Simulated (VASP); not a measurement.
These are optB86b-vdW, VASP's PBE PAW potentials (set 64) (plane waves; VASP 6.6.1) values and carry that method's errors.

The input files of a VASP run:

### INCAR
```
# general
SYSTEM   = HgSe
PREC     = Accurate
ENCUT    = 520   # plane-wave cut-off (eV)
LREAL    = .False.
LASPH    = .True.   # aspherical one-centre terms

# electronic loop
EDIFF    = 1E-6   # SCF stop (eV)
NELM     = 100
ALGO     = Normal   # blocked Davidson
LMAXMIX  = 6   # l cut-off of mixed one-centre charges

# smearing
ISMEAR   = 1   # Methfessel-Paxton
SIGMA    = 0.1

# functional
GGA      = MK
LUSE_VDW = .True.
AGGAC    = 0.0
PARAM1   = 0.1234
PARAM2   = 1.0

# ions
IBRION   = 2
NSW      = 60   # most ionic steps
ISIF     = 3   # ions, shape and volume
EDIFFG   = -0.01   # ionic stop

# output
LWAVE    = .False.
LCHARG   = .False.
```

**POSCAR**
```
HgSe
1
   -0.0000000000     3.1052459940     3.1052459940
    3.1052459940     0.0000000000     3.1052459940
    3.1052459940     3.1052459940     0.0000000000
Hg Se
1 1
Direct
  0.0000000000   0.0000000000   0.0000000000
  0.2500000000   0.2500000000   0.2500000000
```

KPOINTS:
```
Automatic mesh
0
Gamma
9 9 9
0 0 0
```

POTCAR, in this order: Hg Se (PBE.64 set). Program: vasp_std.

Unless said otherwise, spin-orbit coupling is left out, though it shifts the bands of the heavy elements here.

What does the run give for the energy per atom (σ→0), band gap (on the k-mesh)?

The energy per atom (σ→0) is 0.100 eV/atom and the band gap (on the k-mesh) is none (metal, semimetal or under 0.01 eV).

File OSZICAR:
```
...
DAV:   7     0.198728882262E+00    0.82462E-02   -0.11951E-01   965   0.287E+00    0.259E+00
DAV:   8     0.199710584452E+00    0.98170E-03   -0.14110E-02   960   0.171E+00    0.194E-01
DAV:   9     0.199897246025E+00    0.18666E-03   -0.20969E-03  1060   0.714E-01    0.726E-02
DAV:  10     0.199904155086E+00    0.69091E-05   -0.19201E-04   965   0.204E-01    0.311E-02
DAV:  11     0.199892396489E+00   -0.11759E-04   -0.44578E-05   950   0.800E-02    0.126E-02
DAV:  12     0.199894244336E+00    0.18478E-05   -0.91683E-06   980   0.451E-02    0.443E-03
DAV:  13     0.199894203016E+00   -0.41320E-07   -0.11069E-06   647   0.746E-03
   1 F= 0.19989420E+00 E0= 0.19979825E+00  d E =0.199894E+00
```

The compound is HgSe in the zinc blende structure. It was relaxed first, which changed the volume by +7 %. The start is the result of an earlier pass.
